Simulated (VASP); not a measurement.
OSZICAR of a VASP run on HfS2 (space group P-3m1):

OSZICAR:
```
       N       E                     dE             d eps       ncg     rms          rms(c)
DAV:   1     0.702141889629E+02    0.70214E+02   -0.85409E+03   542   0.842E+02
DAV:   2    -0.206090075163E+02   -0.90823E+02   -0.89037E+02   657   0.209E+02
DAV:   3    -0.246176850330E+02   -0.40087E+01   -0.40013E+01   692   0.429E+01
DAV:   4    -0.246627903346E+02   -0.45105E-01   -0.45093E-01   686   0.531E+00
DAV:   5    -0.246638300809E+02   -0.10397E-02   -0.10396E-02   714   0.701E-01    0.513E+01
DAV:   6    -0.229761003155E+02    0.16877E+01   -0.55122E+00   594   0.118E+01    0.379E+01
DAV:   7    -0.229393948187E+02    0.36705E-01   -0.18713E+00   671   0.848E+00    0.359E+00
DAV:   8    -0.228729084112E+02    0.66486E-01   -0.33270E-01   580   0.355E+00    0.191E+00
DAV:   9    -0.228709149958E+02    0.19934E-02   -0.29926E-02   740   0.112E+00    0.910E-01
DAV:  10    -0.228709032784E+02    0.11717E-04   -0.28795E-03   671   0.306E-01    0.336E-01
DAV:  11    -0.228709959237E+02   -0.92645E-04   -0.58563E-04   681   0.143E-01    0.292E-01
DAV:  12    -0.228709712513E+02    0.24672E-04   -0.10091E-04   692   0.553E-02    0.889E-02
DAV:  13    -0.228709723671E+02   -0.11158E-05   -0.84192E-06   692   0.198E-02    0.178E-02
DAV:  14    -0.228709729279E+02   -0.56074E-06   -0.12689E-06   554   0.748E-03
   1 F= -.22870973E+02 E0= -.22870973E+02  d E =-.539979E-11
```

Question: Which electronic solver shows in the log?

Answer: It is blocked Davidson (ALGO = Normal, or the opening steps of other solvers). The INCAR had ALGO = Normal.

Question: Can the final energy be trusted as converged?

Answer: The calculation finished and met its thresholds. It stopped with EDIFF = 1E-6, NELM = 100 (PBE GGA, plane waves, VASP's PBE PAW potentials (set 64)).

The structure comes from a computed database's HfS2 entry; how it stands against other phases isn't given here. The cell was not relaxed at this level.
